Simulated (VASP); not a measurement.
## PbO (relaxed from the CsCl type structure, space group Pm-3m): computed properties

Method: PBEsol GGA, VASP's PBE PAW potentials (set 64) (plane waves; VASP).

* **space group**: Pm-3m (221)
* **cell**: a = b = c = 3.1583 Å, α = β = γ = 90.00°
* **volume per atom**: 15.75 Å³/atom
* **band gap (over mesh and band path)**: at most 0.10 eV (the bands may cross between the sampled k-points, which would make this a semimetal)
* **smallest direct gap (over mesh and band path)**: at most 0.10 eV
* **band-edge character**: highest filled and lowest empty sampled states both on the line X-M at 0.14
* **density**: 11.77 g/cm³

Space group Pm-3m (No. 221); a = 3.1583 Å, b = 3.1583 Å, c = 3.1583 Å, α = 90.00°, β = 90.00°, γ = 90.00°

```tsv
atom	site	symmetry	x	y	z
Pb	1a	m-3m	0.0000	0.0000	0.0000
O	1b	m-3m	0.5000	0.5000	0.5000
```

Unless said otherwise, spin-orbit coupling is left out, though it shifts the bands of the heavy elements here.

The structure was generated: PbO was put into the CsCl type type (Pm-3m), which need not be its known phase. It was relaxed first, which changed the volume by +50 %. Symmetry was kept, so distortions that lower it aren't found.
